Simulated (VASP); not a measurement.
Calculation: LDA (Ceperley-Alder, Perdew-Zunger), VASP's LDA PAW potentials (set 64) (plane waves; VASP 6.6.1).

VASP ran on this input.

### INCAR
```
# general
SYSTEM  = CdTe
PREC    = Accurate
ENCUT   = 500
LREAL   = .False.
LASPH   = .True.

# electronic loop
EDIFF   = 1E-6
NELM    = 100
ALGO    = Normal
LMAXMIX = 4

# smearing
ISMEAR  = 0
SIGMA   = 0.05

# ions
IBRION  = 2
NSW     = 40
ISIF    = 3
EDIFFG  = -0.02
PSTRESS = 200

# output
LWAVE   = .False.
LCHARG  = .False.
```

**KPOINTS**
```
Automatic mesh
0
Gamma
8 8 8
0 0 0
```

File POSCAR:
```
CdTe
1
    0.0000000000     3.0525854603     3.0525854603
    3.0525854603     0.0000000000     3.0525854603
    3.0525854603     3.0525854603     0.0000000000
Cd Te
1 1
Direct
  0.0000000000   0.0000000000   0.0000000000
  0.2500000000   0.2500000000   0.2500000000
```

POTCAR, in this order: Cd Te (LDA.64 set). Program: vasp_std.

Energy and stress use the plane-wave basis of the starting cell. Unless said otherwise, spin-orbit coupling is left out, though it shifts the bands of the heavy elements here.

Task: What does the run give for the energy per atom (σ→0), volume per atom, band gap (on the k-mesh)?

Result: 
```json
{
 "energy per atom (σ→0)": "-2.670 eV/atom",
 "band gap (on the k-mesh)": "1.41 eV",
 "volume_per_atom": "25.94 Å^3/atom"
}
```

**OSZICAR**
```
...
   4 F= 0.11359106E+01 E0= 0.11359106E+01  d E =-.166256E+00
       N       E                     dE             d eps       ncg     rms          rms(c)
DAV:   1    -0.534054696861E+01    0.11311E-01   -0.11260E-02   869   0.157E+00    0.177E-01
DAV:   2    -0.534001926652E+01    0.52770E-03   -0.14435E-03   864   0.705E-01    0.683E-02
DAV:   3    -0.533997148686E+01    0.47780E-04   -0.11090E-04   819   0.128E-01    0.552E-02
DAV:   4    -0.533996230570E+01    0.91812E-05   -0.18830E-05   804   0.419E-02    0.765E-03
DAV:   5    -0.533996181387E+01    0.49184E-06   -0.17994E-06   425   0.226E-02
   5 F= 0.11359068E+01 E0= 0.11359068E+01  d E =-.166260E+00
```

The compound is CdTe in the zinc blende structure. This run relaxes it under an external pressure of 20 GPa, where the zinc blende phase is hypothetical: real CdTe turns into denser phases at much lower pressure. F and E0 on the OSZICAR's ionic-step lines include the pressure-volume term, which the energy per atom leaves out. Symmetry was kept, so distortions that lower it aren't found.
